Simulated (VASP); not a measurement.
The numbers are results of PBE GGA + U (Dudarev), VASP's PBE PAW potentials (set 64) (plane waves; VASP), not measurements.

VASP input:

POSCAR:
```
WSe2
1
    3.2744470000     0.0000000000     0.0000000000
   -1.6372230000     2.8357550000     0.0000000000
    0.0000000000     0.0000000000    22.1930000000
W Se
2 4
Direct
  0.6666670000   0.3333330000   0.6547470000
  0.3333330000   0.6666670000   0.3452530000
  0.3333330000   0.6666670000   0.7296440000
  0.6666670000   0.3333330000   0.2703560000
  0.6666670000   0.3333330000   0.4201500000
  0.3333330000   0.6666670000   0.5798500000
```

### KPOINTS
```
Automatic mesh
0
Gamma
9 9 1
0 0 0
```

### INCAR
```
SYSTEM  =  WSe2
PREC  =  Accurate; ENCUT  =  300; LREAL  =  .FALSE.
LASPH  =  .TRUE.
EDIFF  =  1E-6; NELM  =  100; ALGO  =  Normal
LMAXMIX  =  6
ISMEAR  =  1; SIGMA  =  0.2
GGA  =  PE
LDAUL  =  2 -1
LDAUU  =  5.0 0
LDAUJ  =  0 0
LDAU  =  .TRUE.; LDAUTYPE  =  2
ISIF  =  2
LWAVE  =  .FALSE.; LCHARG  =  .FALSE.
DIPOL  =  0.5 0.5 0.5
LDIPOL  =  .TRUE.; IDIPOL  =  3
```

POTCAR, in this order: W_sv Se (PBE.64 set). Program: vasp_std.

The cell holds a wide vacuum, so values per volume refer to the whole cell.

Task: What does the run give for the energy per atom (σ→0), largest force?

Result: 
The energy per atom (σ→0) is -5.328 eV/atom. The largest force is 1.101 eV/Å.

OSZICAR:
```
...
DAV:  14    -0.319654930034E+02   -0.11963E-04   -0.50440E-05   858   0.271E-02    0.219E-02
DAV:  15    -0.319655767440E+02   -0.83741E-04   -0.28227E-05   816   0.214E-02    0.845E-03
DAV:  16    -0.319656913341E+02   -0.11459E-03   -0.10201E-05   816   0.116E-02    0.108E-02
DAV:  17    -0.319657503406E+02   -0.59006E-04   -0.16233E-06   688   0.641E-03    0.324E-03
DAV:  18    -0.319657838284E+02   -0.33488E-04   -0.12118E-06   658   0.458E-03    0.260E-03
DAV:  19    -0.319657955996E+02   -0.11771E-04   -0.53415E-07   636   0.234E-03    0.141E-03
DAV:  20    -0.319657962835E+02   -0.68391E-06   -0.49766E-08   596   0.114E-03
   1 F= -.31965796E+02 E0= -.31966280E+02  d E =0.144966E-02
```

The cell is a bilayer of 2H WSe2 with vacuum, held at the given geometry without relaxation. The U of 5 eV on the W 5d shell is a trial setting, not a usual choice for this compound, and the energy and forces depend on it.
